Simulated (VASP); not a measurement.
Calculation: PBE GGA, VASP's PBE PAW potentials (set 64) (plane waves; VASP 6.6.1).

VASP ran on this input.

### POSCAR
```
C35Si37
1.0
  4.6409808259  -8.0384148410   0.0000000000
  4.6409808259   8.0384148410   0.0000000000
  0.0000000000   0.0000000000  10.1276834097
Si C
37 35
Cart
  0.0000000000   0.0000000000   0.0000000000
  0.0000000000   0.0000000000   5.0638417048
  1.5469920616  -0.8931563114   7.5975855403
  1.5469920616   0.8931563114   2.5337438354
  1.5469920616   2.6794689342   0.0000000000
  1.5469920616   2.6794689342   5.0638417048
  3.0939841233   1.7863126228   7.5975855403
  3.0939887643   3.5726332840   2.5337438354
  3.0939887643   5.3589459068   0.0000000000
  3.0939887643   5.3589459068   5.0638417048
  4.6409808259   4.4657895954   7.5975855403
  4.6409808259   6.2521022182   2.5337438354
  1.5469920616  -2.6794689342   0.0000000000
  1.5469920616  -2.6794689342   5.0638417048
  3.0939887643  -3.5726332840   7.5975855403
  3.0939841233  -1.7863126228   2.5337438354
  3.0939841233   0.0000000000   0.0000000000
  3.0782651212   0.0258595805   5.0332257179
  4.6263756592  -0.9326731588   7.6459654839
  4.6409808259   0.8931643498   2.5337438354
  4.6617909839  -0.9365557131   5.7045695958
  4.6409808259   2.6794769726   0.0000000000
  4.6409808259   2.6794769726   5.0638417048
  6.1879775285   1.7863126228   7.5975855403
  6.1879728875   3.5726332840   2.5337438354
  3.0939887643  -5.3589459068   0.0000000000
  3.0939887643  -5.3589459068   5.0638417048
  4.6409808259  -6.2521022182   7.5975855403
  4.6409808259  -4.4657895954   2.5337438354
  4.6409808259  -2.6794769726   0.0000000000
  4.6205280234  -2.7259792025   5.0240601644
  6.1879728875  -3.5726332840   7.5975855403
  6.1879775285  -1.7863126228   2.5337438354
  6.1879775285  -0.0000000000   0.0000000000
  6.1518567748   0.0116155094   5.0665559240
  7.7349695902  -0.8931563114   7.5975855403
  7.7349695902   0.8931563114   2.5337438354
  0.0000000000   0.0000000000   8.2252993580
  0.0000000000   0.0000000000   3.1614576532
  1.5412511684  -0.8441782498   5.7288456529
  1.5469920616   0.8931563114   0.6409810830
  1.5469920616   2.6794689342   8.2252993580
  1.5469920616   2.6794689342   3.1614576532
  3.0475650331   1.8046884391   5.7148491944
  3.0939887643   3.5726332840   0.6409810830
  3.0939887643   5.3589459068   8.2252993580
  3.0939887643   5.3589459068   3.1614576532
  4.6409808259   4.4657895954   5.7048227878
  4.6409808259   6.2521022182   0.6409810830
  1.5469920616  -2.6794689342   8.2252993580
  1.5469920616  -2.6794689342   3.1614576532
  3.0527118808  -3.5946585407   5.6698822801
  3.0939841233  -1.7863126228   0.6409810830
  3.0443766792  -0.0045256276   8.2614248047
  3.1143394652  -0.0429251353   3.1409896050
  4.6409808259   0.8931643498   0.6409810830
  4.6409808259   2.6794769726   8.2252993580
  4.6409808259   2.6794769726   3.1614576532
  6.1708012585   1.7639577911   5.7186572034
  6.1879728875   3.5726332840   0.6409810830
  3.0939887643  -5.3589459068   8.2252993580
  3.0939887643  -5.3589459068   3.1614576532
  4.6409808259  -6.2521022182   5.7048227878
  4.6409808259  -4.4657895954   0.6409810830
  4.6237349412  -2.6803451214   8.2651112815
  4.6716855550  -2.7054088989   3.1735197241
  6.1424587886  -3.5698118004   5.7397025295
  6.1879775285  -1.7863126228   0.6409810830
  6.1542700848   0.0354252942   8.1938934118
  6.1425469672   0.0105865923   3.1991427631
  7.7265879788  -0.9317407026   5.7465488435
  7.7349695902   0.8931563114   0.6409810830
```

KPOINTS:
```
Automatic mesh
0
Gamma
1 1 1
0 0 0
```

**INCAR**
```
ALGO  =  Fast
EDIFF  =  1E-5
EDIFFG  =  -0.03
ENCUT  =  400
GGA  =  PE
IBRION  =  2
ISIF  =  2
ISMEAR  =  0
ISYM  =  0
LASPH  =  T
LCHARG  =  F
LREAL  =  Auto
LWAVE  =  T
NELECT  =  290.0
NELM  =  100
NELMIN  =  4
NSW  =  60
PREC  =  Normal
SIGMA  =  0.05
SYSTEM  =  C35Si37
```

POTCAR, in this order: Si C (PBE.64 set). Program: vasp_gam.

The resulting files:

### OSZICAR
```
...
       N       E                     dE             d eps       ncg     rms          rms(c)
DAV:   1    -0.503798286912E+03   -0.41784E-02   -0.39306E-01   392   0.155E+00    0.197E-01
RMM:   2    -0.503798557192E+03   -0.27028E-03   -0.10322E-02   364   0.235E-01    0.927E-02
RMM:   3    -0.503798480144E+03    0.77048E-04   -0.19543E-03   366   0.935E-02    0.450E-02
RMM:   4    -0.503798483741E+03   -0.35966E-05   -0.38240E-04   370   0.399E-02    0.178E-02
RMM:   5    -0.503798487290E+03   -0.35490E-05   -0.59279E-05   314   0.169E-02
  22 F= -.50379849E+03 E0= -.50379849E+03  d E =-.154828E+00
       N       E                     dE             d eps       ncg     rms          rms(c)
DAV:   1    -0.503829193874E+03   -0.30710E-01   -0.56441E-01   376   0.188E+00    0.213E-01
RMM:   2    -0.503829258474E+03   -0.64600E-04   -0.10080E-02   364   0.233E-01    0.955E-02
RMM:   3    -0.503829156686E+03    0.10179E-03   -0.22494E-03   367   0.964E-02    0.443E-02
RMM:   4    -0.503829174105E+03   -0.17419E-04   -0.42992E-04   375   0.411E-02    0.203E-02
RMM:   5    -0.503829177083E+03   -0.29782E-05   -0.67693E-05   326   0.174E-02
  23 F= -.50382918E+03 E0= -.50382918E+03  d E =-.306898E-01
       N       E                     dE             d eps       ncg     rms          rms(c)
DAV:   1    -0.503872038682E+03   -0.42865E-01   -0.50804E+00   364   0.564E+00    0.639E-01
RMM:   2    -0.503872821298E+03   -0.78262E-03   -0.91727E-02   364   0.704E-01    0.286E-01
RMM:   3    -0.503871960010E+03    0.86129E-03   -0.20492E-02   367   0.291E-01    0.135E-01
RMM:   4    -0.503872122600E+03   -0.16259E-03   -0.39883E-03   378   0.124E-01    0.623E-02
RMM:   5    -0.503872147150E+03   -0.24551E-04   -0.58758E-04   378   0.522E-02    0.230E-02
RMM:   6    -0.503872157781E+03   -0.10631E-04   -0.12340E-04   375   0.234E-02    0.918E-03
RMM:   7    -0.503872159598E+03   -0.18172E-05   -0.25416E-05   232   0.107E-02
  24 F= -.50387216E+03 E0= -.50387216E+03  d E =-.736723E-01
       N       E                     dE             d eps       ncg     rms          rms(c)
DAV:   1    -0.503890937008E+03   -0.18779E-01   -0.52868E-01   408   0.182E+00    0.190E-01
RMM:   2    -0.503891087131E+03   -0.15012E-03   -0.83073E-03   364   0.212E-01    0.873E-02
RMM:   3    -0.503891058416E+03    0.28715E-04   -0.19229E-03   368   0.887E-02    0.438E-02
RMM:   4    -0.503891079747E+03   -0.21331E-04   -0.38733E-04   384   0.380E-02    0.204E-02
RMM:   5    -0.503891083574E+03   -0.38268E-05   -0.51360E-05   293   0.156E-02
  25 F= -.50389108E+03 E0= -.50389108E+03  d E =-.189240E-01
       N       E                     dE             d eps       ncg     rms          rms(c)
DAV:   1    -0.503907666830E+03   -0.16587E-01   -0.20034E+00   364   0.353E+00    0.371E-01
RMM:   2    -0.503908246139E+03   -0.57931E-03   -0.31546E-02   364   0.414E-01    0.170E-01
RMM:   3    -0.503908142634E+03    0.10351E-03   -0.73045E-03   368   0.173E-01    0.856E-02
RMM:   4    -0.503908224806E+03   -0.82172E-04   -0.14683E-03   384   0.741E-02    0.400E-02
RMM:   5    -0.503908239780E+03   -0.14974E-04   -0.20041E-04   374   0.307E-02    0.128E-02
RMM:   6    -0.503908243876E+03   -0.40952E-05   -0.45525E-05   278   0.140E-02
  26 F= -.50390824E+03 E0= -.50390824E+03  d E =-.360843E-01
       N       E                     dE             d eps       ncg     rms          rms(c)
DAV:   1    -0.503908567808E+03   -0.32803E-03   -0.51951E-02   416   0.569E-01    0.598E-02
RMM:   2    -0.503908586029E+03   -0.18221E-04   -0.84267E-04   364   0.676E-02    0.275E-02
RMM:   3    -0.503908584030E+03    0.19995E-05   -0.19615E-04   369   0.282E-02    0.140E-02
RMM:   4    -0.503908586082E+03   -0.20520E-05   -0.37943E-05   255   0.121E-02
  27 F= -.50390859E+03 E0= -.50390859E+03  d E =-.364265E-01
       N       E                     dE             d eps       ncg     rms          rms(c)
DAV:   1    -0.503920346614E+03   -0.11763E-01   -0.90879E-01   364   0.237E+00    0.255E-01
RMM:   2    -0.503920663846E+03   -0.31723E-03   -0.14278E-02   364   0.278E-01    0.116E-01
RMM:   3    -0.503920573495E+03    0.90351E-04   -0.31210E-03   369   0.112E-01    0.593E-02
RMM:   4    -0.503920597508E+03   -0.24013E-04   -0.70198E-04   382   0.495E-02    0.260E-02
RMM:   5    -0.503920604989E+03   -0.74815E-05   -0.90410E-05   348   0.199E-02
  28 F= -.50392060E+03 E0= -.50392060E+03  d E =-.120189E-01
       N       E                     dE             d eps       ncg     rms          rms(c)
DAV:   1    -0.503922653279E+03   -0.20558E-02   -0.35810E-01   376   0.149E+00    0.160E-01
RMM:   2    -0.503922787683E+03   -0.13440E-03   -0.57173E-03   364   0.176E-01    0.724E-02
RMM:   3    -0.503922757417E+03    0.30266E-04   -0.12562E-03   369   0.710E-02    0.374E-02
RMM:   4    -0.503922767649E+03   -0.10233E-04   -0.28349E-04   382   0.314E-02    0.165E-02
RMM:   5    -0.503922770675E+03   -0.30252E-05   -0.36258E-05   249   0.128E-02
  29 F= -.50392277E+03 E0= -.50392277E+03  d E =-.141846E-01
       N       E                     dE             d eps       ncg     rms          rms(c)
DAV:   1    -0.503926422776E+03   -0.36551E-02   -0.29610E-01   376   0.136E+00    0.150E-01
RMM:   2    -0.503926509086E+03   -0.86309E-04   -0.48177E-03   364   0.162E-01    0.662E-02
RMM:   3    -0.503926468977E+03    0.40109E-04   -0.11010E-03   369   0.664E-02    0.310E-02
RMM:   4    -0.503926477152E+03   -0.81751E-05   -0.21408E-04   379   0.282E-02    0.143E-02
RMM:   5    -0.503926479388E+03   -0.22357E-05   -0.29051E-05   241   0.115E-02
  30 F= -.50392648E+03 E0= -.50392648E+03  d E =-.370871E-02
       N       E                     dE             d eps       ncg     rms          rms(c)
DAV:   1    -0.503926978491E+03   -0.50134E-03   -0.84845E-02   408   0.726E-01    0.803E-02
RMM:   2    -0.503927005342E+03   -0.26851E-04   -0.14090E-03   364   0.874E-02    0.355E-02
RMM:   3    -0.503926995129E+03    0.10213E-04   -0.32435E-04   369   0.360E-02    0.168E-02
RMM:   4    -0.503926997823E+03   -0.26940E-05   -0.63741E-05   318   0.153E-02
  31 F= -.50392700E+03 E0= -.50392700E+03  d E =-.422715E-02
       N       E                     dE             d eps       ncg     rms          rms(c)
DAV:   1    -0.503928853275E+03   -0.18581E-02   -0.13652E-01   376   0.919E-01    0.964E-02
RMM:   2    -0.503928931631E+03   -0.78356E-04   -0.22606E-03   364   0.110E-01    0.468E-02
RMM:   3    -0.503928928131E+03    0.35001E-05   -0.55303E-04   373   0.448E-02    0.246E-02
RMM:   4    -0.503928930246E+03   -0.21154E-05   -0.10094E-04   375   0.194E-02    0.977E-03
RMM:   5    -0.503928931301E+03   -0.10542E-05   -0.12880E-05   223   0.778E-03
  32 F= -.50392893E+03 E0= -.50392893E+03  d E =-.193348E-02
       N       E                     dE             d eps       ncg     rms          rms(c)
DAV:   1    -0.503929378527E+03   -0.44828E-03   -0.88773E-02   392   0.741E-01    0.776E-02
RMM:   2    -0.503929430970E+03   -0.52442E-04   -0.14872E-03   364   0.893E-02    0.375E-02
RMM:   3    -0.503929429255E+03    0.17152E-05   -0.36423E-04   373   0.364E-02    0.197E-02
RMM:   4    -0.503929430599E+03   -0.13441E-05   -0.66041E-05   320   0.157E-02
  33 F= -.50392943E+03 E0= -.50392943E+03  d E =-.243278E-02
       N       E                     dE             d eps       ncg     rms          rms(c)
DAV:   1    -0.503930597838E+03   -0.11686E-02   -0.13304E-01   364   0.910E-01    0.913E-02
RMM:   2    -0.503930672429E+03   -0.74591E-04   -0.20938E-03   364   0.106E-01    0.446E-02
RMM:   3    -0.503930672291E+03    0.13743E-06   -0.51577E-04   374   0.436E-02    0.233E-02
RMM:   4    -0.503930675952E+03   -0.36609E-05   -0.95997E-05   367   0.187E-02
  34 F= -.50393068E+03 E0= -.50393068E+03  d E =-.124535E-02
```

OUTCAR:
```
------------------------ aborting loop because EDIFF is reached ----------------------------------------
  FORCE on cell =-STRESS in cart. coord.  units (eV):
  Direction    XX          YY          ZZ          XY          YZ          ZX
  --------------------------------------------------------------------------------------
  Total       51.8919533     50.3071306     26.3300666      0.0687629     -0.2100659      0.0089062
  in kB      110.0247270    106.6644817     55.8267362      0.1457957     -0.4453955      0.0188836
  external PRESSURE =      90.8386483 kB  Pullay stress =       0.0000000 kB
  volume of cell :      755.65
      direct lattice vectors                 reciprocal lattice vectors
     4.640980826 -8.038414841  0.000000000     0.107735847 -0.062201318  0.000000000
     4.640980826  8.038414841  0.000000000     0.107735847  0.062201318  0.000000000
     0.000000000  0.000000000 10.127683410     0.000000000  0.000000000  0.098739263
  FREE ENERGIE OF THE ION-ELECTRON SYSTEM (eV)
  ---------------------------------------------------
  free  energy   TOTEN  =      -503.9306759521 eV

  energy  without entropy=     -503.9306759521  energy(sigma->0) =     -503.93067595

 reached required accuracy - stopping structural energy minimisation
```
(Selected blocks of OUTCAR.)

### CONTCAR
```
C35Si37
   1.00000000000000
     4.6409808258999998   -8.0384148409999998    0.0000000000000000
     4.6409808258999998    8.0384148409999998    0.0000000000000000
     0.0000000000000000    0.0000000000000000   10.1276834096999995
  Si              C
    37    35
Direct
     0.9994232749685097    0.9994302917107218    0.0004486423308626
     0.9998538734152241    0.9994820600379488    0.5021681375074826
     0.2213417848056154    0.1110711899503855    0.7511010400012160
     0.1079247493914623    0.2219551803857925    0.2477268508586115
     0.9970173069308559    0.3311840987668216    0.0011816236536660
     0.9865149673623527    0.3266080387187733    0.4967552804477304
     0.2206503497352295    0.4429360620912326    0.7485806510616271
     0.1109110157484503    0.5540747325730565    0.2509170056188815
     0.9995312046136715    0.6669743159621665    0.0011099831551711
     0.9996803812466950    0.6666924590880848    0.5024309137941554
     0.2217019529386538    0.7773996499781082    0.7497720428191424
     0.1100453902042795    0.8885698513087223    0.2541198581380030
     0.3317643528863233    0.9991658538901704    0.0011248867283856
     0.3323829702149090    0.9994920240813036    0.5023488961935695
     0.5547398808168948    0.1102451284600788    0.7517146675046550
     0.4439579505567214    0.2228046529065175    0.2506023791309226
     0.3301366216352665    0.3314041502662416    0.0037279218435811
     0.3091911783489715    0.3227552996129288    0.4926562360618471
     0.5555537328215481    0.4437114008198755    0.7709526215050608
     0.4433513932698028    0.5556245606768091    0.2515158797754286
     0.5647922573633186    0.4349615437886624    0.5537907294255655
     0.3327018491935915    0.6660439375850360    0.9997042066399645
     0.3338658213476005    0.6655250648663329    0.5012996508334930
     0.5561636772881747    0.7787158383650233    0.7484431121231854
     0.4444588712575615    0.8875326707177464    0.2509001646170471
     0.6675747323883144    0.0017717714517357    0.0011878193590360
     0.6728081745246157    0.0133867348654904    0.4965803785566505
     0.8887054071838472    0.1104551125161567    0.7510782256666386
     0.7786907392178539    0.2201568115342592    0.2612225757455888
     0.6680961662012078    0.3307864063127666    0.0065985817826229
     0.6954057416607465    0.3038804658254174    0.4821091985608861
     0.8888015224091929    0.4442688402246743    0.7517110764388197
     0.7758439317693135    0.5549727505443236    0.2506156715394950
     0.6674222438231147    0.6689507711351267    0.0034780675603170
     0.6767130599166956    0.6905855530990175    0.4927862089091764
     0.8880956888714080    0.7776851993287905    0.7510573183931128
     0.7768196657695594    0.8909963722403804    0.2477608445478551
     0.9996801877460728    0.9993139956398225    0.8136993211047068
     0.9986297798818445    0.0001752888697751    0.3135770669266677
     0.2163343092123926    0.1062523835132935    0.5626838660313982
     0.1077610449334158    0.2200955123116300    0.0610521159532161
     0.9993311287325733    0.3324798817854532    0.8137526982452058
     0.0040587697581084    0.3352141076456269    0.3108029210417833
     0.2139218589413769    0.4419010895006390    0.5598213533895186
     0.1104145078307177    0.5552625199793038    0.0612337133674456
     0.9994942926129795    0.6667425503052010    0.8137669746781151
     0.9987423354367493    0.6655886231684665    0.3142705999820518
     0.2217761071696306    0.7773679730144915    0.5622189868588076
     0.1101882535042921    0.8884752341911314    0.0637420547071964
     0.3322713193320476    0.9995757225379442    0.8137097338294748
     0.3330962156968429    0.9998943121755116    0.3142009457689507
     0.5477908883649161    0.1004436628490817    0.5663031146149715
     0.4424508022747908    0.2204689792516572    0.0622020116059386
     0.3288442221397868    0.3312833909777843    0.8189351955348596
     0.3273625578427666    0.3304002517593371    0.3061002720781309
     0.4436340195428346    0.5552999029037256    0.0623192369949798
     0.3330509984970150    0.6660238514470369    0.8116477461043704
     0.3322610740419437    0.6662895223035519    0.3128683844193942
     0.5574835950138145    0.7858815477968230    0.5596991287816303
     0.4433974349054853    0.8881714453935000    0.0611567944816642
     0.6666929701035212    0.9998802122493871    0.8137777923744086
     0.6635012068538071    0.9948249467849092    0.3107104235676327
     0.8905390550673231    0.1087849081569053    0.5638294345977402
     0.7785429047651692    0.2202274691924630    0.0660526023686191
     0.6685164349154668    0.3305581420703708    0.8214108666008740
     0.6653815681239629    0.3335172370516536    0.3015581510066901
     0.8989642139039262    0.4512134418714418    0.5662585612430528
     0.7781636554601438    0.5564563677416808    0.0621055632565067
     0.6678505254831577    0.6704722339122715    0.8187168616120640
     0.6685042991849238    0.6716962254891058    0.3062729344800748
     0.8932009081398106    0.7830223068309848    0.5627262678175305
     0.7787316724888255    0.8911469136413601    0.0610759557448764
```

File OUTCAR:
```
 val. band max:       10.3346512998   @ k =   0.0000   0.0000   0.0000

 cond. band min:      11.0004987364   @ k =   0.0000   0.0000   0.0000


 Fermi energy:        10.5841095079

 k-point     1 :       0.0000    0.0000    0.0000
  band No.  band energies     occupation
      1      -7.2828      2.00000
      2      -6.1482      2.00000
      3      -6.0560      2.00000
      4      -5.5146      2.00000
      5      -5.4950      2.00000
      6      -5.4750      2.00000
      7      -5.4467      2.00000
      8      -5.4257      2.00000
      9      -5.2899      2.00000
     10      -4.4468      2.00000
     11      -4.4457      2.00000
     12      -4.4317      2.00000
     13      -4.3963      2.00000
     14      -4.3865      2.00000
     15      -4.3792      2.00000
     16      -4.3427      2.00000
     17      -4.3318      2.00000
     18      -4.3289      2.00000
     19      -4.3213      2.00000
     20      -4.2379      2.00000
     21      -3.8655      2.00000
     22      -3.5625      2.00000
     23      -2.8798      2.00000
     24      -2.8638      2.00000
     25      -2.7411      2.00000
     26      -2.6732      2.00000
     27      -2.6055      2.00000
     28      -2.5868      2.00000
     29      -2.5866      2.00000
     30      -2.4846      2.00000
     31      -2.4536      2.00000
     32      -2.4412      2.00000
     33      -2.4204      2.00000
     34      -2.4003      2.00000
     35      -2.3852      2.00000
     36      -0.5054      2.00000
     37      -0.3385      2.00000
     38       0.4840      2.00000
     39       0.5130      2.00000
     40       0.6260      2.00000
     41       0.7025      2.00000
     42       0.7090      2.00000
     43       0.7500      2.00000
     44       0.7624      2.00000
     45       0.7903      2.00000
     46       0.8273      2.00000
     47       0.8676      2.00000
     48       0.9291      2.00000
     49       0.9834      2.00000
     50       1.3411      2.00000
     51       1.4802      2.00000
...
```

At this cut-off the stress carries a Pulay error, which pulls relaxed volumes low. The cell is charged, with a uniform compensating background. The supercell is sampled at Γ alone, which is coarse: total energies, pressure and levels can be off, energies of defects by several tenths of an eV.

The cell is a supercell with a defect, built from SiC (4h): Si_C, charge -2. The run is not spin-polarised, so no state with unpaired spins was tried.
